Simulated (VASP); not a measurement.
LaMgSi, 9 atoms in the cell. The typed cell holds 9 atoms: a = 7.337 Å, b = 7.323 Å, c = 4.451 Å, α = 89.31°, β = 90.23°, γ = 60.33°. The cell was built by a generator and needn't be a form met in nature.

| Quantity | Value |
| --- | --- |
| Program | VASP 6.6.1 |
| Task | single point |
| Functional | r2SCAN |
| Potentials or basis | VASP PAW PBE potentials, release 64 (Si, Mg, La) |
| Cutoff | 520 eV |
| k mesh | 3 × 3 × 4, shifted |
| Occupations | fermi-dirac, width 0.1 eV |
| Spin | no spin polarisation |
| Dipole correction | no |
| Further INCAR settings | ALGO = Normal; EDIFF = 1e-06; NBANDS = 36 |

Potentials or basis: VASP PAW PBE potentials, release 64 (Si, Mg, La).

Launch:

```console
$ cat potpaw_PBE.64/Si/POTCAR potpaw_PBE.64/Mg/POTCAR potpaw_PBE.64/La/POTCAR > POTCAR
$ cp INCAR.step1 INCAR
$ mpirun -np 1 vasp_std > vasp.out
$ cp INCAR.step2 INCAR
$ mpirun -np 1 vasp_std > vasp.out
```

Hardware: 1 thread of Intel(R) Xeon(R) Platinum 8488C (Sapphire Rapids) (shared host).

Estimate the wall time of this run.

Wall time 16 min on 1 thread of Intel(R) Xeon(R) Platinum 8488C (Sapphire Rapids), on a shared host, peak memory 0.44 GiB. Counts: scf iterations 21, k points 19.
